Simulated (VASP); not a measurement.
Output of a VASP run:

**OSZICAR**
```
       N       E                     dE             d eps       ncg     rms          rms(c)
DAV:   1     0.150229197970E+03    0.15023E+03   -0.93680E+03  2496   0.142E+03
DAV:   2    -0.145647874871E+02   -0.16479E+03   -0.15786E+03  2820   0.493E+02
DAV:   3    -0.236758877597E+02   -0.91111E+01   -0.87455E+01  3616   0.950E+01
DAV:   4    -0.242926209840E+02   -0.61673E+00   -0.60166E+00  3776   0.238E+01
DAV:   5    -0.243216816309E+02   -0.29061E-01   -0.28770E-01  3824   0.422E+00    0.129E+01
DAV:   6    -0.206902650577E+02    0.36314E+01   -0.19663E+01  3852   0.385E+01    0.390E+00
DAV:   7    -0.205499100116E+02    0.14036E+00   -0.81585E-01  3548   0.950E+00    0.227E+00
DAV:   8    -0.205472780188E+02    0.26320E-02   -0.12191E-01  3300   0.383E+00    0.653E-01
DAV:   9    -0.205445350110E+02    0.27430E-02   -0.22743E-02  3480   0.120E+00    0.309E-01
DAV:  10    -0.205448921260E+02   -0.35712E-03   -0.13499E-03  3708   0.456E-01    0.117E-01
DAV:  11    -0.205448025066E+02    0.89619E-04   -0.59950E-04  3032   0.181E-01    0.252E-02
DAV:  12    -0.205448019607E+02    0.54590E-06   -0.41255E-05  3900   0.926E-02    0.867E-03
DAV:  13    -0.205448015699E+02    0.39077E-06   -0.11124E-06  3708   0.102E-02    0.629E-03
DAV:  14    -0.205448016768E+02   -0.10694E-06   -0.63787E-07  3124   0.137E-02    0.581E-03
DAV:  15    -0.205448016259E+02    0.50873E-07   -0.43012E-08  1688   0.373E-03
   1 F= -.21508835E+02 E0= -.21508557E+02  d E =-.833097E-03
```

**OUTCAR**
```
------------------------ aborting loop because EDIFF is reached ----------------------------------------
 Edisp (eV)   -0.96403
  FORCE on cell =-STRESS in cart. coord.  units (eV):
  Direction    XX          YY          ZZ          XY          YZ          ZX
  --------------------------------------------------------------------------------------
  Total      -1.24315    -1.24315    -1.24315     0.00000    -0.00000     0.00000
  in kB     -87.93125   -87.93125   -87.93125     0.00000    -0.00000     0.00000
  external pressure =      -87.93 kB  Pullay stress =        0.00 kB
  volume of cell :       22.65
      direct lattice vectors                 reciprocal lattice vectors
     0.000000000  2.245710844  2.245710844    -0.222646652  0.222646652  0.222646652
     2.245710844  0.000000000  2.245710844     0.222646652 -0.222646652  0.222646652
     2.245710844  2.245710844  0.000000000     0.222646652  0.222646652 -0.222646652
  FREE ENERGIE OF THE ION-ELECTRON SYSTEM (eV)
  ---------------------------------------------------
  free  energy   TOTEN  =       -21.5088351640 eV

  energy  without entropy=      -21.5080020666  energy(sigma->0) =      -21.50855746
```
(Selected blocks of OUTCAR.)

### POSCAR
```
NbC
1
    0.0000000000     2.2457108440     2.2457108440
    2.2457108440     0.0000000000     2.2457108440
    2.2457108440     2.2457108440     0.0000000000
Nb C
1 1
Direct
  0.0000000000   0.0000000000   0.0000000000
  0.5000000000   0.5000000000   0.5000000000
```

Question: Write an INCAR and KPOINTS that could have produced this output.

Answer: This is not unique; one that fits is the input of the run itself, PBE GGA with D3 dispersion (Becke-Johnson damping), plane waves, VASP's PBE PAW potentials (set 64).

**KPOINTS**
```
Automatic mesh
0
gamma
  14 14 14
0 0 0
```

INCAR:
```
ISIF=2
LASPH=.TRUE.
ALGO=Normal
IVDW=12   # D3, Becke-Johnson
SYSTEM=NbC
NELM=100   # most electronic steps
PREC=Accurate
LMAXMIX=4   # l cut-off of mixed one-centre charges
ISMEAR=1   # Methfessel-Paxton
GGA=PE
SIGMA=0.1   # width (eV)
LREAL=.FALSE.   # projection in real space or not
EDIFF=1E-7   # SCF stop (eV)
LCHARG=.FALSE.
LWAVE=.FALSE.
ENCUT=520
```

POTCAR, in this order: Nb_sv C (PBE.64 set). Program: vasp_std.

The compound is NbC in the rock salt structure. This cell is one point of a volume scan, at 1.03 of the reference volume. The electron count is odd and the run is not spin-polarised, which forces a metal.
